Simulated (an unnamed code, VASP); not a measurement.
Y2Lu: VASP beside the unnamed code

The input INCAR:

```
SYSTEM = Y2Lu
  PREC = Accurate
  ENCUT = 600
  EDIFF = 1E-6
  ISMEAR = 0
  SIGMA = 0.1
  LREAL = .FALSE.
  LASPH = .TRUE.
  NELM = 100
  ALGO = Normal
  ISIF = 3
  LWAVE = .FALSE.
  LCHARG = .FALSE.
  GGA = PE
  IBRION = 2
  NSW = 90
  EDIFFG = -0.04
```

Contents of KPOINTS:

```
Automatic mesh
0
G
  4 4 4
  0 0 0
```

POSCAR

```
Y2Lu
1.0
    0.0000000000      4.1128268000      4.1128268000
    4.1128268000      0.0000000000      4.1128268000
    4.1128268000      4.1128268000      0.0000000000
Y Lu
4 2
Direct
    0.1250000000      0.1250000000      0.1250000000
    0.6250000000      0.1250000000      0.1250000000
    0.1250000000      0.1250000000      0.6250000000
    0.1250000000      0.6250000000      0.1250000000
    0.5000000000      0.5000000000      0.5000000000
    0.7500000000      0.7500000000      0.7500000000
```

Input for the unnamed code:

```yaml
crystal:
  lattice:
    - [0.0, 4.1128268, 4.1128268]
    - [4.1128268, 0.0, 4.1128268]
    - [4.1128268, 4.1128268, 0.0]
  atoms:
    - { symbol: "Y", position: [0.125, 0.125, 0.125] }
    - { symbol: "Y", position: [0.625, 0.125, 0.125] }
    - { symbol: "Y", position: [0.125, 0.125, 0.625] }
    - { symbol: "Y", position: [0.125, 0.625, 0.125] }
    - { symbol: Lu, position: [0.5, 0.5, 0.5] }
    - { symbol: Lu, position: [0.75, 0.75, 0.75] }
basis:
  ecutwfc: 420
kpoints:
  mp_grid: { grid: [4, 4, 4] }
hamiltonian:
  xc: pbe
scf:
  occupations: { method: gaussian, width: 0.1 }
  lower_state_search: "off"
output:
  forces: true
  stress: true
  eigenvalues: true
relax:
  adjacent_minimum: "off"
  f_tol: 0.04
  max_steps: 70
  cell: { stress_tol: 0.4 }
```

Change from the starting cell: species swapped into the SmRh2 type (Fd-3m, No. 227).

Alike in both runs: task relaxation of cell and atoms; functional PBE; k mesh 4 × 4 × 4; occupations gaussian, width 0.1 eV; no spin polarisation.

```csv
,VASP,unnamed code
version,VASP 6.6.1,unnamed code
potentials or method,"VASP PAW PBE potentials, release 64 (Y_sv, Lu)","scalar-relativistic, plane waves, PAW"
plane-wave cutoff (eV),600,420
valence electrons in the cell,94,94
```

```csv
,VASP,unnamed code,unnamed code less VASP
"gap on the k mesh at the Fermi level, each at its own relaxed structure (eV)",none,none,-
relaxed volume (Å³/atom),32.98,32.96,-0.016
relaxed cell length with the largest relative difference (Å),6.541,6.540,-0.0010
energy change over the relaxation (meV/atom),-548,-555,-6.8
```

A gap of «none» marks a metal or a gap that the smearing closes.

Caveats: the volume moved by over 15 % (VASP). The runs have no spin-orbit coupling, so splittings on Lu are missing.

Run times:

|  | VASP | unnamed code |
| --- | --- | --- |
| wall time | not given | 78 s |
| run on | 1 core | 1 thread |
| processor | Intel Xeon Platinum 8488C (Sapphire Rapids) | Arm Neoverse N1 |
| launch command | `mpirun -np 1 vasp_std > vasp.out` | `dft run input.yaml --threads 1 --pin off --max-ram 2048MiB --backend cpu --events-out ev --progress --plain --runs-dir out` |

Each run was timed once on a host shared with other jobs, which can slow it. The unnamed code's time covers its whole relaxation, of 7 steps. The unnamed code was a development build.
